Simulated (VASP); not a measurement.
# GdMg16 (Mg(0001)-(2x2)-Gd, hcp site) in VASP: single point with RPBE

Aim: the single point of GdMg16 (Mg(0001)-(2x2)-Gd, hcp site) with RPBE.

All numbers are computed with VASP 6.6.1; they aren't measurements. Logs are shortened: lines on timing, memory, paths and dates and some standing lists are left out, and cuts for length are marked.

### Step 1. The cell of the first run

The cell holds a slab with vacuum, 17 atoms: a = 6.420 Å, b = 6.420 Å, c = 27.714 Å, α = 90.00°, β = 90.00°, γ = 60.00°.

### Step 2. Single point, RPBE, collinear spin, ferromagnetic start

The input, INCAR:

```
SYSTEM = GdMg16
ALGO = Normal
DIPOL = 0.5 0.5 0.461
EDIFF = 1E-7
ENCUT = 520
GGA = RP
IDIPOL = 3
ISIF = 2
ISMEAR = -1
ISPIN = 2
KPAR = 4
LASPH = .TRUE.
LCHARG = .FALSE.
LDIPOL = .TRUE.
LMAXMIX = 6
LORBIT = 11
LREAL = Auto
LWAVE = .FALSE.
MAGMOM = 0 0 0 0 0 0 0 0 0 0 0 0 0 0 0 0 7
NBANDS = 43
NELM = 150
PREC = Accurate
SIGMA = 0.05
```

The input, KPOINTS:

```
k-points
0
G
  12 12 1
  0 0 0
```

The input, POSCAR:

```
GdMg16
1.0
    6.4200000000      0.0000000000      0.0000000000
    3.2100000000      5.5598830923      0.0000000000
    0.0000000000      0.0000000000     27.7137742284
Mg Gd
16 1
Direct
    0.3333333333      0.3333333333      0.3067066914
    0.3333333333      0.8333333333      0.3067066914
    0.8333333333      0.3333333333      0.3067066914
    0.8333333333      0.8333333333      0.3067066914
    0.0000000000      0.0000000000      0.4007581179
    0.0000000000      0.5000000000      0.4007581179
    0.5000000000      0.0000000000      0.4007581179
    0.5000000000      0.5000000000      0.4007581179
    0.3333333333      0.3333333333      0.4926511725
    0.3288079721      0.8355960139      0.4944374043
    0.8355960139      0.3288079721      0.4944374043
    0.8355960139      0.8355960139      0.4944374043
    0.0000000000      0.0000000000      0.6035553437
   -0.0030738278      0.5015369139      0.5840390711
    0.5015369139     -0.0030738278      0.5840390711
    0.5015369139      0.5015369139      0.5840390711
    0.3333333333      0.3333333333      0.6777701271
```

Potentials or basis: VASP PAW PBE potentials, release 64 (Mg, Gd).

Launch:

```
$ cat potpaw_PBE.64/Mg/POTCAR potpaw_PBE.64/Gd/POTCAR > POTCAR
$ mpirun -np 4 vasp_std > vasp.out
```

OUTCAR:

```text
SYSTEM = GdMg16
   EDIFF = 1E-7
   ENCUT = 520
   GGA = RP
   ISIF = 2
   ISMEAR = -1
   ISPIN = 2
   LASPH = .TRUE.
   LORBIT = 11
   LREAL = Auto
   NELM = 150
   PREC = Accurate

 ion  position               nearest neighbor table
   1  0.333  0.333  0.307-   6 3.20   7 3.20   8 3.20   3 3.21   3 3.21   2 3.21   4 3.21   2 3.21
                             4 3.21
   2  0.333  0.833  0.307-   5 3.20   8 3.20   7 3.20   4 3.21   4 3.21   1 3.21   3 3.21   3 3.21
                             1 3.21
   3  0.833  0.333  0.307-   8 3.20   5 3.20   6 3.20   1 3.21   1 3.21   2 3.21   4 3.21   4 3.21
                             2 3.21
   4  0.833  0.833  0.307-   7 3.20   6 3.20   5 3.20   2 3.21   2 3.21   1 3.21   3 3.21   1 3.21
                             3 3.21
   5  0.000  0.000  0.401-  10 3.18  11 3.18  12 3.18   2 3.20   3 3.20   4 3.20   7 3.21   7 3.21
                             6 3.21   8 3.21   6 3.21   8 3.21
   6  0.000  0.500  0.401-   9 3.15  12 3.20  11 3.20   1 3.20   4 3.20   3 3.20   8 3.21   8 3.21
                             5 3.21   7 3.21   7 3.21   5 3.21
   7  0.500  0.000  0.401-   9 3.15  12 3.20  10 3.20   4 3.20   1 3.20   2 3.20   5 3.21   5 3.21
                             6 3.21   8 3.21   8 3.21   6 3.21
   8  0.500  0.500  0.401-   9 3.15  11 3.20  10 3.20   3 3.20   2 3.20   1 3.20   6 3.21   6 3.21
                             5 3.21   7 3.21   5 3.21   7 3.21
   9  0.333  0.333  0.493-  14 3.15  15 3.15  16 3.15   6 3.15   7 3.15   8 3.15  11 3.21  11 3.21
                            10 3.21  12 3.21  12 3.21  10 3.21
  10  0.329  0.836  0.494-  16 3.10  15 3.10  12 3.17  11 3.17   5 3.18   8 3.20   7 3.20   9 3.21
                             9 3.21  12 3.25  11 3.25  13 3.53
  11  0.836  0.329  0.494-  16 3.10  14 3.10  10 3.17  12 3.17   5 3.18   8 3.20   6 3.20   9 3.21
                             9 3.21  10 3.25  12 3.25  13 3.53
  12  0.836  0.836  0.494-  15 3.10  14 3.10  10 3.17  11 3.17   5 3.18   7 3.20   6 3.20   9 3.21
                             9 3.21  10 3.25  11 3.25  13 3.53
  13  0.000  0.000  0.604-  15 3.26  15 3.26  14 3.26  16 3.26  16 3.26  14 3.26  10 3.53  11 3.53
                            12 3.53
  14  0.997  0.502  0.584-  12 3.10  11 3.10   9 3.15  16 3.18  15 3.18  17 3.20  16 3.24  15 3.24
                            13 3.26  13 3.26
  15  0.502  0.997  0.584-  12 3.10  10 3.10   9 3.15  14 3.18  16 3.18  17 3.20  16 3.24  14 3.24
                            13 3.26  13 3.26
  16  0.502  0.502  0.584-  11 3.10  10 3.10   9 3.15  14 3.18  15 3.18  17 3.20  14 3.24  15 3.24
                            13 3.26  13 3.26
  17  0.333  0.333  0.678-  14 3.20  15 3.20  16 3.20

  LATTYP: Found a hexagonal cell.
 ALAT       =     6.4200000000
 C/A-ratio  =     4.3167872630

  Lattice vectors:

 A1 = (  -3.2100000000,  -5.5598830923,   0.0000000000)
 A2 = (   6.4200000000,   0.0000000000,   0.0000000000)
[... 227 lines left out ...]
  band No.  band energies     occupation
      1     -46.7420      1.00000
      2     -24.2691      1.00000
      3     -24.2572      1.00000
      4     -24.2571      1.00000
      5      -7.2190      1.00000
      6      -6.4324      1.00000
[... 749 lines left out ...]
     36       0.4073      0.00000
     37       0.4132      0.00000
 Fermi energy:        -0.6368041481

 spin component 2

 k-point     1 :       0.0000    0.0000    0.0000
  band No.  band energies     occupation
      1     -43.5291      1.00000
      2     -21.9145      1.00000
      3     -21.9145      1.00000
      4     -21.8475      1.00000
      5      -7.2186      1.00000
      6      -6.4178      1.00000
[... 749 lines left out ...]
     36       1.0254      0.00000
     37       1.0790      0.00000
 [bands above 37 left out]

------------------------ aborting loop because EDIFF is reached ----------------------------------------

 vacuum level on the upper side and lower side of the slab       (xc-potential included)        -0.766         0.417

  FORCE on cell =-STRESS in cart. coord.  units (eV):
  Direction    XX          YY          ZZ          XY          YZ          ZX
  --------------------------------------------------------------------------------------
  -------------------------------------------------------------------------------------
  Total       -2.4465244     -2.4465244      3.2394731      0.0000000      0.0000000      0.0000000
  in kB       -3.9624498     -3.9624498      5.2467286      0.0000000      0.0000000      0.0000000
  external PRESSURE =      -0.8927237 kB  Pullay stress =       0.0000000 kB

 VOLUME and BASIS-vectors are now :
 -----------------------------------------------------------------------------
  energy-cutoff  :      520.00
  volume of cell :      989.23
      direct lattice vectors                 reciprocal lattice vectors
     6.420000000  0.000000000  0.000000000     0.155763240 -0.089929948  0.000000000
     3.210000000  5.559883092  0.000000000     0.000000000  0.179859897  0.000000000
     0.000000000  0.000000000 27.713774228     0.000000000  0.000000000  0.036083140

 POSITION                                       TOTAL-FORCE (eV/Angst)
 -----------------------------------------------------------------------------------
      3.21000      1.85329      8.50000         0.000000     -0.000000     -0.078942
      4.81500      4.63324      8.50000        -0.005513      0.003183     -0.069701
      6.42000      1.85329      8.50000         0.000000     -0.006366     -0.069701
      8.02500      4.63324      8.50000         0.005513      0.003183     -0.069701
      0.00000      0.00000     11.10652         0.000000     -0.000000      0.001891
      1.60500      2.77994     11.10652        -0.019405      0.011203     -0.000077
[... 9 lines left out ...]
      4.82980      2.78849     16.18593        -0.003408     -0.001967      0.071230
      3.21000      1.85329     18.78357         0.000000     -0.000000      0.167923
 -----------------------------------------------------------------------------------
    total drift:                                0.000001      0.000000     -0.006825

  FREE ENERGIE OF THE ION-ELECTRON SYSTEM (eV)
  ---------------------------------------------------
  free  energy   TOTEN  =       -29.2561460498 eV

  energy  without entropy=      -29.1321355611  energy(sigma->0) =      -29.19414081

 vacuum level on the upper side and lower side of the slab         1.701         2.963

 total charge

# of ion       s       p       d       f       tot
--------------------------------------------------
    1        0.209   0.108   0.007   0.000   0.324
    2        0.209   0.108   0.007   0.000   0.324
    3        0.209   0.108   0.007   0.000   0.324
    4        0.209   0.108   0.007   0.000   0.324
    5        0.204   0.123   0.011   0.000   0.338
    6        0.204   0.123   0.011   0.000   0.338
[... 9 lines left out ...]
   16        0.216   0.121   0.010   0.000   0.346
   17        2.068   5.561   0.420   7.210  15.259
--------------------------------------------------
tot          5.383   7.438   0.572   7.210  20.604

 magnetization (x)

# of ion       s       p       d       f       tot
--------------------------------------------------
    1       -0.000  -0.001   0.000   0.000  -0.001
    2       -0.000   0.000  -0.000   0.000  -0.000
    3       -0.000   0.000  -0.000   0.000  -0.000
    4       -0.000   0.000  -0.000   0.000  -0.000
    5       -0.000   0.000  -0.000   0.000   0.000
    6       -0.000  -0.000  -0.000   0.000  -0.001
[... 9 lines left out ...]
   16        0.004   0.003   0.001   0.000   0.008
   17        0.020  -0.079   0.267   6.577   6.785
--------------------------------------------------
tot          0.030  -0.073   0.269   6.577   6.803
```

stdout:

```text
POSCAR found type information on POSCAR MgGd
 POSCAR found :  2 types and      17 ions
 scaLAPACK will be used
 -----------------------------------------------------------------------------
|                                                                             |
|                                                                             |
|     You enforced a specific xc type in the INCAR file but a different       |
|     I HOPE YOU KNOW WHAT YOU ARE DOING!                                     |
|                                                                             |
 -----------------------------------------------------------------------------

 LDA part: xc-table for (Slater+PW92), standard interpolation
 POSCAR, INCAR and KPOINTS ok, starting setup
 FFT: planning ... GRIDC
 FFT: planning ... GRID_SOFT
 FFT: planning ... GRID
 WAVECAR not read
 entering main loop
```

It took 76 min on 4 MPI ranks of Intel Xeon 6975P-C (Granite Rapids), shared host; peak memory 2.1 GiB.

Results:

- Free energy: -29.2561 eV
- Largest force: 0.168 eV/Å
- Net moment: 7.73 μB per cell
- Site moments: Mg -0.00, +0.00, +0.01; Gd +6.79 μB
- Valence electrons inside the program's atomic spheres: Mg 0.32, 0.34, 0.30, 0.35; Gd 15.26

Forces in eV/Å, atoms in the order of the input:
```
Mg   0.000  0.000 -0.079
Mg  -0.006  0.003 -0.070
Mg   0.000 -0.006 -0.070
Mg   0.006  0.003 -0.070
Mg   0.000  0.000  0.002
Mg  -0.019  0.011  0.000
Mg   0.000 -0.022  0.000
Mg   0.019  0.011  0.000
Mg   0.000  0.000 -0.049
Mg   0.000  0.000 -0.040
Mg   0.000  0.000 -0.040
Mg   0.000  0.000 -0.040
Mg   0.000  0.000  0.073
Mg   0.003 -0.002  0.071
Mg   0.000  0.004  0.071
Mg  -0.003 -0.002  0.071
Gd   0.000  0.000  0.168
```

Caveat: the PAW data sets were made with another functional, which shifts forces and pressure a little. The state reached can hang on the start; a lower one may exist.
